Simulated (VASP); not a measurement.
# SrAgCl3 (Pm-3m) in VASP: further runs

Runs on SrAgCl3. Level: PBEsol. Tasks: single point, relaxation of cell and atoms.

Everything below comes from runs of VASP 6.6.1. Logs are shortened: lines on timing, memory, paths and dates and some standing lists are left out, and cuts for length are marked.

## Step 1: The cell of the first run

The structure is cubic, space group Pm-3m (No. 221). The conventional cell has a = 5.504 Å, b = 5.504 Å, c = 5.504 Å, α = 90.00°, β = 90.00°, γ = 90.00°. Within 5.1 Å of Ag (site symmetry m-3m) lie 12 Cl at 3.89 Å and 8 Sr at 4.77 Å. Sr (site symmetry m-3m) has 6 Cl at 2.75 Å within 3.6 Å. Within 3.6 Å of Cl (site symmetry 4/mmm) lie 2 Sr at 2.75 Å.

## Step 2: Single point, PBEsol

INCAR reads:

```
SYSTEM = SrAgCl3
ALGO = Normal
EDIFF = 1E-6
ENCUT = 520
GGA = PS
ISIF = 2
ISMEAR = 0
LASPH = .True.
LCHARG = .False.
LREAL = .False.
LWAVE = .False.
NBANDS = 29
NELM = 60
PREC = Accurate
SIGMA = 0.02
```

KPOINTS reads:

```
k-points
0
Gamma
  4 4 4
  0 0 0
```

POSCAR reads:

```
SrAgCl3
1.0
    5.5042964104      0.0000000000      0.0000000000
    0.0000000000      5.5042964104      0.0000000000
    0.0000000000      0.0000000000      5.5042964104
Ag Sr Cl
1 1 3
Direct
    0.0000000000      0.0000000000      0.0000000000
    0.5000000000      0.5000000000      0.5000000000
    0.5000000000      0.5000000000      0.0000000000
    0.5000000000      0.0000000000      0.5000000000
    0.0000000000      0.5000000000      0.5000000000
```

Potentials or basis: VASP PAW PBE potentials, release 64 (Ag, Sr_sv, Cl).

Started as:

```bash
$ cat potpaw_PBE.64/Ag/POTCAR potpaw_PBE.64/Sr_sv/POTCAR potpaw_PBE.64/Cl/POTCAR > POTCAR
$ mpirun -np 1 vasp_std > vasp.out
```

OUTCAR:

```text
SYSTEM = SrAgCl3
   EDIFF = 1E-6
   ENCUT = 520
   GGA = PS
   ISIF = 2
   ISMEAR = 0
   LASPH = .True.
   LREAL = .False.
   NELM = 60
   PREC = Accurate

 ion  position               nearest neighbor table
   1  0.000  0.000  0.000-
   2  0.500  0.500  0.500-   3 2.75   4 2.75   5 2.75   3 2.75   4 2.75   5 2.75
   3  0.500  0.500  0.000-   2 2.75   2 2.75
   4  0.500  0.000  0.500-   2 2.75   2 2.75
   5  0.000  0.500  0.500-   2 2.75   2 2.75

  LATTYP: Found a simple cubic cell.
 ALAT       =     5.5042964104

  Lattice vectors:

 A1 = (   5.5042964104,   0.0000000000,   0.0000000000)
 A2 = (   0.0000000000,   5.5042964104,   0.0000000000)
 A3 = (   0.0000000000,   0.0000000000,   5.5042964104)

Analysis of symmetry for initial positions (statically):
=====================================================================
 Subroutine PRICEL returns:
 Original cell was already a primitive cell.

 Routine SETGRP: Setting up the symmetry group for a
 simple cubic supercell.

 Subroutine GETGRP returns: Found 48 space group operations
 (whereof 48 operations were pure point group operations)
 out of a pool of 48 trial point group operations.

The static configuration has the point symmetry O_h .

Analysis of symmetry for dynamics (positions and initial velocities):
=====================================================================
 Subroutine PRICEL returns:
 Original cell was already a primitive cell.

 Routine SETGRP: Setting up the symmetry group for a
 simple cubic supercell.

 Subroutine GETGRP returns: Found 48 space group operations
 (whereof 48 operations were pure point group operations)
 out of a pool of 48 trial point group operations.

The dynamic configuration has the point symmetry O_h .

 Subroutine INISYM returns: Found 48 space group operations
 (whereof 48 operations are pure point group operations),
 and found     1 'primitive' translations

----------------------------------------------------------------------------------------

                                     Primitive cell

  volume of cell :     166.7652

  direct lattice vectors                    reciprocal lattice vectors
     5.504296410  0.000000000  0.000000000     0.181676263  0.000000000  0.000000000
     0.000000000  5.504296410  0.000000000     0.000000000  0.181676263  0.000000000
     0.000000000  0.000000000  5.504296410     0.000000000  0.000000000  0.181676263

  length of vectors
     5.504296410  5.504296410  5.504296410     0.181676263  0.181676263  0.181676263

  position of ions in fractional coordinates (direct lattice)
     0.000000000  0.000000000  0.000000000
     0.500000000  0.500000000  0.500000000
     0.500000000  0.500000000  0.000000000
     0.500000000  0.000000000  0.500000000
     0.000000000  0.500000000  0.500000000

  ion indices of the primitive-cell ions
   primitive index   ion index
                 1           1
                 2           2
                 3           3
                 4           4
                 5           5

----------------------------------------------------------------------------------------

 KPOINTS: k-points

Automatic generation of k-mesh.
 Grid dimensions read from file:
 generate k-points for:    4    4    4

 Generating k-lattice:

  Cartesian coordinates                     Fractional coordinates (reciprocal lattice)
     0.045419066  0.000000000  0.000000000     0.250000000  0.000000000  0.000000000
     0.000000000  0.045419066  0.000000000     0.000000000  0.250000000  0.000000000
     0.000000000  0.000000000  0.045419066     0.000000000  0.000000000  0.250000000

  Length of vectors
     0.045419066  0.045419066  0.045419066

  Shift w.r.t. Gamma in fractional coordinates (k-lattice)
     0.000000000  0.000000000  0.000000000

 Subroutine IBZKPT returns following result:
 ===========================================

 Found     10 irreducible k-points:

 Following reciprocal coordinates:
            Coordinates               Weight
  0.000000  0.000000  0.000000      1.000000
  0.250000  0.000000  0.000000      6.000000
  0.500000  0.000000  0.000000      3.000000
  0.250000  0.250000  0.000000     12.000000
  0.500000  0.250000  0.000000     12.000000
  0.500000  0.500000  0.000000      3.000000
  0.250000  0.250000  0.250000      8.000000
  0.500000  0.250000  0.250000     12.000000
  0.500000  0.500000  0.250000      6.000000
  0.500000  0.500000  0.500000      1.000000
   k-points           NKPTS =     10   k-points in BZ     NKDIM =     10   number of bands    NBANDS=     29
   number of dos      NEDOS =    301   number of ions     NIONS =      5
   total plane-waves  NPLWV =  74088
   dimension x,y,z NGX =    42 NGY =   42 NGZ =   42
   dimension x,y,z NGXF=    84 NGYF=   84 NGZF=   84
   ions per type =               1   1   3
   NGX,Y,Z   is equivalent  to a cutoff of  12.69, 12.69, 12.69 a.u.
   NGXF,Y,Z  is equivalent  to a cutoff of  25.37, 25.37, 25.37 a.u.
 SYSTEM =  SrAgCl3
   PREC   = accura    normal or accurate (medium, high low for compatibility)
   ISTART =      0    job   : 0-new  1-cont  2-samecut
   ICHARG =      2    charge: 1-file 2-atom 10-const
   ISPIN  =      1    spin polarized calculation?
   LNONCOLLINEAR =      F non collinear calculations
   LSORBIT =      F    spin-orbit coupling
   LASPH  =      T    aspherical Exc in radial PAW
   ENCUT  =  520.0 eV  38.22 Ry    6.18 a.u.  10.23 10.23 10.23*2*pi/ulx,y,z
   NELM   =     60;   NELMIN=  2; NELMDL= -5     # of ELM steps
   EDIFF  = 0.1E-05   stopping-criterion for ELM
   LREAL  =      F    real-space projection
   EDIFFG = 0.1E-04   stopping-criterion for IOM
   NSW    =      0    number of steps for IOM
   IBRION =     -1    ionic relax: 0-MD 1-quasi-New 2-CG
   NFREE  =      0    steps in history (QN), initial steepest desc. (CG)
   ISIF   =      2    stress and relaxation
   ISYM   =      2    0-nonsym 1-usesym 2-fastsym
   POTIM  = 0.5000    time-step for ionic-motion
   TEBEG  =    0.0;   TEEND  =   0.0 temperature during run
   PSTRESS=    0.0 pullay stress
   NELECT =      42.0000    total number of electrons
   NUPDOWN=      -1.0000    fix difference up-down
   EMIN   =  10.00;   EMAX   =-10.00  energy-range for DOS
   EFERMI =   0.00;   METHOD = LEGACY
   ISMEAR =     0;   SIGMA  =   0.02  broadening in eV -4-tet -1-fermi 0-gaus
   EFERMI_NEDOS =   21; number of points for ismear=-14 and -15
   IALGO  =     38    algorithm
   IMIX   =      4    mixing-type and parameters
     AMIX     =   0.40;   BMIX     =  1.00
     AMIX_MAG =   1.60;   BMIX_MAG =  1.00
  volume/ion in A,a.u.               =      33.35       225.08
  Fermi-wavevector in a.u.,A,eV,Ry     =   1.033847  1.953687 14.542435  1.068839
  Thomas-Fermi vector in A             =   2.168113
   LORBIT       =      0    0 simple, 1 ext, 2 COOP (PROOUT), +10 PAW based schemes
   GGA     = PS    functional components
   LHFCALC =     F    Hartree Fock is set to
   AEXX    =    0.0000 exact exchange contribution
   IVDW    =     0    specifies the selected vdW correction
   LEPSILON=     F    determine dielectric tensor
   LRPA    =     F    only Hartree local field effects (RPA)
 non-spin polarized calculation
 Gauss-broadening in eV      SIGMA  =   0.02
  energy-cutoff  :      520.00
  volume of cell :      166.77
 maximum number of plane-waves:      4524
 NGX is ok and might be reduce to    42
   NGX = 21   NGY = 21   NGZ = 21

 number of electron      41.9999999 magnetization

 Free energy of the ion-electron system (eV)
  ---------------------------------------------------
  ext. energy  EPLUGINS =         0.00000000
  ---------------------------------------------------
  free energy    TOTEN  =       -16.87242281 eV

  energy without entropy =      -16.87242281  energy(sigma->0) =      -16.87242281

 E-fermi :  -0.8308     XC(G=0):  -7.8304

 val. band max:       -1.0283900663   @ k =   0.5000   0.5000   0.0000
 cond. band min:       0.2765027154   @ k =   0.0000   0.0000   0.0000
 fundamental gap:      1.3048927817
 Fermi energy:        -0.8308036839

 k-point     1 :       0.0000    0.0000    0.0000
  band No.  band energies     occupation
      1     -32.7848      2.00000
      2     -15.0178      2.00000
      3     -15.0178      2.00000
      4     -15.0178      2.00000
      5     -13.7270      2.00000
      6     -13.4930      2.00000
[... 21 lines left out ...]
     28       6.6982      0.00000
     29       7.0147      0.00000

 k-point     2 :       0.2500    0.0000    0.0000
  band No.  band energies     occupation
      1     -32.7844      2.00000
      2     -15.2796      2.00000
      3     -15.0167      2.00000
      4     -15.0167      2.00000
      5     -13.6593      2.00000
      6     -13.4915      2.00000
[... 21 lines left out ...]
     28       6.7047      0.00000
     29       7.2098      0.00000

 k-point     3 :       0.5000    0.0000    0.0000
  band No.  band energies     occupation
      1     -32.7839      2.00000
      2     -15.4690      2.00000
      3     -15.0157      2.00000
      4     -15.0157      2.00000
      5     -13.6464      2.00000
      6     -13.4901      2.00000
[... 21 lines left out ...]
     28       7.2693      0.00000
     29       7.2884      0.00000

 k-point     4 :       0.2500    0.2500    0.0000
  band No.  band energies     occupation
      1     -32.7839      2.00000
      2     -15.2820      2.00000
      3     -15.2742      2.00000
      4     -15.0157      2.00000
      5     -13.5837      2.00000
      6     -13.1935      2.00000
[... 149 lines left out ...]
     28       7.2606      0.00000
     29       8.0961      0.00000

 k-point     9 :       0.5000    0.5000    0.2500
  band No.  band energies     occupation
      1     -32.7826      2.00000
      2     -15.4645      2.00000
      3     -15.4645      2.00000
      4     -15.2740      2.00000
      5     -13.1688      2.00000
      6     -12.8340      2.00000
[... 21 lines left out ...]
     28       7.5713      0.00000
     29       7.8850      0.00000

 k-point    10 :       0.5000    0.5000    0.5000
  band No.  band energies     occupation
      1     -32.7822      2.00000
      2     -15.4631      2.00000
      3     -15.4631      2.00000
      4     -15.4631      2.00000
      5     -12.8331      2.00000
      6     -12.8331      2.00000
[... 21 lines left out ...]
     28       7.4006      0.00000
     29       7.9509      0.00000

------------------------ aborting loop because EDIFF is reached ----------------------------------------

  FORCE on cell =-STRESS in cart. coord.  units (eV):
  Direction    XX          YY          ZZ          XY          YZ          ZX
  --------------------------------------------------------------------------------------
  -------------------------------------------------------------------------------------
  Total        0.0738328      0.0738328      0.0738328      0.0000000      0.0000000     -0.0000000
  in kB        0.7093398      0.7093398      0.7093398      0.0000000      0.0000000     -0.0000000
  external PRESSURE =       0.7093398 kB  Pullay stress =       0.0000000 kB

 VOLUME and BASIS-vectors are now :
 -----------------------------------------------------------------------------
  energy-cutoff  :      520.00
  volume of cell :      166.77
      direct lattice vectors                 reciprocal lattice vectors
     5.504296410  0.000000000  0.000000000     0.181676263  0.000000000  0.000000000
     0.000000000  5.504296410  0.000000000     0.000000000  0.181676263  0.000000000
     0.000000000  0.000000000  5.504296410     0.000000000  0.000000000  0.181676263

 POSITION                                       TOTAL-FORCE (eV/Angst)
 -----------------------------------------------------------------------------------
      0.00000      0.00000      0.00000         0.000000      0.000000      0.000000
      2.75215      2.75215      2.75215         0.000000      0.000000      0.000000
      2.75215      2.75215      0.00000         0.000000      0.000000      0.000000
      2.75215      0.00000      2.75215         0.000000      0.000000      0.000000
      0.00000      2.75215      2.75215         0.000000      0.000000      0.000000
 -----------------------------------------------------------------------------------
    total drift:                                0.000000     -0.000000     -0.000000

  FREE ENERGIE OF THE ION-ELECTRON SYSTEM (eV)
  ---------------------------------------------------
  free  energy   TOTEN  =       -16.8724228145 eV

  energy  without entropy=      -16.8724228145  energy(sigma->0) =      -16.87242281
```

Run time: 48 s. Hardware: 1 thread of Intel Xeon Platinum 8259CL at 2.50GHz (Skylake/Cascade Lake), shared host; peak memory 0.27 GiB.

What came out:

```
Free energy            : -16.8724 eV
Pressure               : 0.1 GPa
Band gap on the k mesh : 1.30 eV, indirect (least direct gap 1.53 eV)
```

Levels at points of the mesh, in eV from the valence-band top:
```csv
k point,band 19,band 20,band 21,band 22,band 23,band 24
"(0.00, 0.00, 0.00)",-0.22,-0.22,-0.22,1.30,6.16,6.16
"(0.50, 0.00, 0.00)",-0.50,-0.26,-0.26,2.38,5.17,6.25
"(0.50, 0.50, 0.00)",-0.69,-0.62,0.00,2.39,6.12,6.12
"(0.50, 0.50, 0.50)",-0.01,-0.01,-0.01,1.76,7.11,7.11
```

Caveat: the PAW data sets were made with another functional, which shifts forces and pressure a little. A k mesh can miss the band edges.

## Step 3: Relaxation of cell and atoms, PBEsol

INCAR reads:

```
SYSTEM = SrAgCl3
ALGO     = Normal         ! electronic algorithm
EDIFF    = 1E-6           ! SCF threshold, eV
EDIFFG   = -0.005         ! ionic threshold
ENCUT    = 600            ! plane-wave cutoff, eV
GGA      = PS             ! functional
IBRION   = 2              ! ionic algorithm
ISIF     = 3              ! what is computed and relaxed
ISMEAR   = 0              ! smearing method
LASPH    = .True.         ! aspherical terms in the spheres
LCHARG   = .False.        ! write CHGCAR
LREAL    = .False.        ! projectors in reciprocal space
LWAVE    = .False.        ! write WAVECAR
NELM     = 100            ! most SCF steps
NSW      = 100            ! ionic steps
PREC     = Accurate       ! precision mode
SIGMA    = 0.02           ! smearing width, eV
```

KPOINTS is that of step 2.

POSCAR is that of step 2.

Potentials or basis: VASP PAW PBE potentials, release 64 (Ag, Sr_sv, Cl).

Started as:

```bash
$ cat potpaw_PBE.64/Ag/POTCAR potpaw_PBE.64/Sr_sv/POTCAR potpaw_PBE.64/Cl/POTCAR > POTCAR
$ mpirun -np 1 vasp_std > vasp.out
```

Wall time 1.7 min (1 thread of Intel Xeon Platinum 8259CL at 2.50GHz (Skylake/Cascade Lake), shared host); peak memory 0.37 GiB.

The run converged. Its results:

```yaml
Free_energy: -16.8735 eV
Relaxed_volume: 33.49 Å³/atom
Relaxed_cell: a = 5.512 Å, b = 5.512 Å, c = 5.512 Å, α = 90.00°, β = 90.00°, γ = 90.00°
Space_group_after_relaxing_to_0.05_Å: Pm-3m (No. 221)
Energy_gained_by_relaxing: 0.0 meV/atom
Ionic_steps: 3
Pressure_after_relaxing: 0.0 GPa
Band_gap_on_the_k_mesh: 1.30 eV, indirect (least direct gap 1.53 eV)
```

Step by step:
```tsv
step	energy change (eV)	largest force (eV/Å)	pressure (GPa)	volume (Å³)
1	0.0000	0.0000	0.09	166.77
2	-0.0002	0.0000	0.03	167.24
3	-0.0002	0.0000	0.00	167.44
```

Final structure:
```yaml
crystal:
  lattice:
    - [5.51168, 0.00000, 0.00000]
    - [0.00000, 5.51168, 0.00000]
    - [0.00000, 0.00000, 5.51168]
  atoms:
    - { symbol: Ag, position: [0.00000, 0.00000, 0.00000] }
    - { symbol: Sr, position: [0.50000, 0.50000, 0.50000] }
    - { symbol: Cl, position: [0.50000, 0.50000, 0.00000] }
    - { symbol: Cl, position: [0.50000, 0.00000, 0.50000] }
    - { symbol: Cl, position: [0.00000, 0.50000, 0.50000] }
```

Levels at points of the mesh, in eV from the valence-band top:
```
           k point  band 18  band 19  band 20  band 21  band 22  band 23  band 24  band 25
(0.00, 0.00, 0.00)    -0.48    -0.23    -0.23    -0.23     1.30     6.16     6.16     6.16
(0.50, 0.00, 0.00)    -0.81    -0.50    -0.26    -0.26     2.37     5.16     6.25     6.64
(0.50, 0.50, 0.00)    -0.68    -0.68    -0.62     0.00     2.38     6.11     6.11     6.50
(0.50, 0.50, 0.50)    -1.46    -0.01    -0.01    -0.01     1.75     7.09     7.09     7.09
```

Caveat: the PAW data sets were made with another functional, which shifts forces and pressure a little. A k mesh can miss the band edges.
